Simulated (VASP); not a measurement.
Calculation: PBE GGA, VASP's PBE PAW potentials (set 64) (plane waves; VASP).

Input for VASP

### KPOINTS
```
Automatic mesh
0
Gamma
4 4 4
0 0 0
```

INCAR:
```
ALGO = Normal
EDIFF = 1E-8
ENCUT = 500
GGA = PE
ISMEAR = 0
LASPH = T
LCHARG = F
LREAL = F
LWAVE = T
NELM = 100
PREC = Normal
SIGMA = 0.01
SYSTEM = NaF
```

POSCAR:
```
NaF
1
    0.0000000000     2.3150000000     2.3150000000
    2.3150000000     0.0000000000     2.3150000000
    2.3150000000     2.3150000000     0.0000000000
Na F
1 1
Direct
  0.0000000000   0.0000000000   0.0000000000
  0.5000000000   0.5000000000   0.5000000000
```

POTCAR, in this order: Na_sv_GW F_GW_new (PBE.64 set). Program: vasp_std.

What VASP printed:

**OUTCAR**
```
 ion  position               nearest neighbor table
   1  0.000  0.000  0.000-   2 2.31   2 2.31   2 2.31   2 2.31   2 2.31   2 2.31
   2  0.500  0.500  0.500-   1 2.31   1 2.31   1 2.31   1 2.31   1 2.31   1 2.31
  LATTYP: Found a face centered cubic cell.
 ALAT       =     4.6300000000
 Subroutine PRICEL returns:
 Original cell was already a primitive cell.
 Subroutine GETGRP returns: Found 48 space group operations
The static configuration has the point symmetry O_h .
The dynamic configuration has the point symmetry O_h .
 Subroutine INISYM returns: Found 48 space group operations
 Subroutine IBZKPT returns following result:
 Found      8 irreducible k-points:

 Following reciprocal coordinates:
            Coordinates               Weight
  0.000000  0.000000  0.000000      1.000000
  0.250000  0.000000  0.000000      8.000000
  0.500000  0.000000  0.000000      4.000000
  0.250000  0.250000  0.000000      6.000000
  0.500000  0.250000  0.000000     24.000000
 -0.250000  0.250000  0.000000     12.000000
  0.500000  0.500000  0.000000      3.000000
 -0.250000  0.500000  0.250000      6.000000
   k-points           NKPTS =      8   k-points in BZ     NKDIM =      8   number of bands    NBANDS=     12
   number of dos      NEDOS =    301   number of ions     NIONS =      2
   total plane-waves  NPLWV =   5832
   dimension x,y,z NGX =    18 NGY =   18 NGZ =   18
   dimension x,y,z NGXF=    36 NGYF=   36 NGZF=   36
   ions per type =               1   1
   PREC   = normal    normal or accurate (medium, high low for compatibility)
   ISTART =      0    job   : 0-new  1-cont  2-samecut
   ICHARG =      2    charge: 1-file 2-atom 10-const
   ISPIN  =      1    spin polarized calculation?
   LNONCOLLINEAR =      F non collinear calculations
   LSORBIT =      F    spin-orbit coupling
   INIWAV =      1    electr: 0-lowe 1-rand  2-diag
   ENCUT  =  500.0 eV  36.75 Ry    6.06 a.u.   5.97  5.97  5.97*2*pi/ulx,y,z
   NELM   =    100;   NELMIN=  2; NELMDL= -5     # of ELM steps
   EDIFF  = 0.1E-07   stopping-criterion for ELM
...
```

File OSZICAR:
```
       N       E                     dE             d eps       ncg     rms          rms(c)
DAV:   1     0.158983985794E+03    0.15898E+03   -0.85913E+03   192   0.153E+03
DAV:   2    -0.819519144757E+00   -0.15980E+03   -0.14381E+03   204   0.538E+02
DAV:   3    -0.113002924821E+02   -0.10481E+02   -0.10335E+02   260   0.136E+02
DAV:   4    -0.115636505913E+02   -0.26336E+00   -0.26329E+00   228   0.272E+01
DAV:   5    -0.115715878586E+02   -0.79373E-02   -0.79371E-02   256   0.451E+00    0.533E+00
DAV:   6    -0.106726115018E+02    0.89898E+00   -0.24063E+00   304   0.278E+01    0.202E+00
DAV:   7    -0.106482668041E+02    0.24345E-01   -0.22586E-02   228   0.380E+00    0.112E+00
DAV:   8    -0.106418416184E+02    0.64252E-02   -0.35064E-02   260   0.560E+00    0.128E-01
DAV:   9    -0.106426884078E+02   -0.84679E-03   -0.22804E-03   244   0.658E-01    0.618E-02
DAV:  10    -0.106426963882E+02   -0.79804E-05   -0.14970E-04   280   0.302E-01    0.548E-03
DAV:  11    -0.106426877567E+02    0.86315E-05   -0.60287E-06   232   0.652E-02    0.326E-03
DAV:  12    -0.106426898087E+02   -0.20520E-05   -0.20392E-06   212   0.261E-02    0.333E-03
DAV:  13    -0.106426863481E+02    0.34607E-05   -0.15631E-07   236   0.139E-02    0.336E-04
DAV:  14    -0.106426860491E+02    0.29895E-06   -0.38093E-09   160   0.188E-03    0.215E-04
DAV:  15    -0.106426860942E+02   -0.45121E-07   -0.14460E-09   132   0.738E-04    0.203E-04
DAV:  16    -0.106426860630E+02    0.31278E-07   -0.37286E-10   132   0.423E-04    0.205E-04
DAV:  17    -0.106426860864E+02   -0.23446E-07   -0.13963E-10   124   0.335E-04    0.202E-04
DAV:  18    -0.106426860864E+02   -0.35925E-10   -0.23536E-11   120   0.103E-04
   1 F= -.10642686E+02 E0= -.10642686E+02  d E =0.000000E+00
```

**OUTCAR**
```
------------------------ aborting loop because EDIFF is reached ----------------------------------------
  FORCE on cell =-STRESS in cart. coord.  units (eV):
  Direction    XX          YY          ZZ          XY          YZ          ZX
  --------------------------------------------------------------------------------------
  Total       -0.2691915     -0.2691915     -0.2691915      0.0000000      0.0000000     -0.0000000
  in kB      -17.3815665    -17.3815665    -17.3815665      0.0000000      0.0000000     -0.0000000
  external PRESSURE =     -17.3815665 kB  Pullay stress =       0.0000000 kB
  volume of cell :       24.81
      direct lattice vectors                 reciprocal lattice vectors
     0.000000000  2.315000000  2.315000000    -0.215982721  0.215982721  0.215982721
     2.315000000  0.000000000  2.315000000     0.215982721 -0.215982721  0.215982721
     2.315000000  2.315000000  0.000000000     0.215982721  0.215982721 -0.215982721
  FREE ENERGIE OF THE ION-ELECTRON SYSTEM (eV)
  ---------------------------------------------------
  free  energy   TOTEN  =       -10.6426860864 eV

  energy  without entropy=      -10.6426860864  energy(sigma->0) =      -10.64268609
```
(Selected blocks of OUTCAR.)

The compound is NaF in the rock salt structure. The cell was not relaxed at this level. The negative pressure should not be read as a wish to shrink: PBE's equilibrium lattice constant of NaF is larger than the 4.63 Å used here, so a converged pressure would be positive. A finite plane-wave cutoff adds a negative Pulay stress, which is not corrected here (the zero printed for it is only the input setting). The k-mesh is coarse (spacing up to 0.59 per Å, 2π included), so the numbers may not be converged in it.
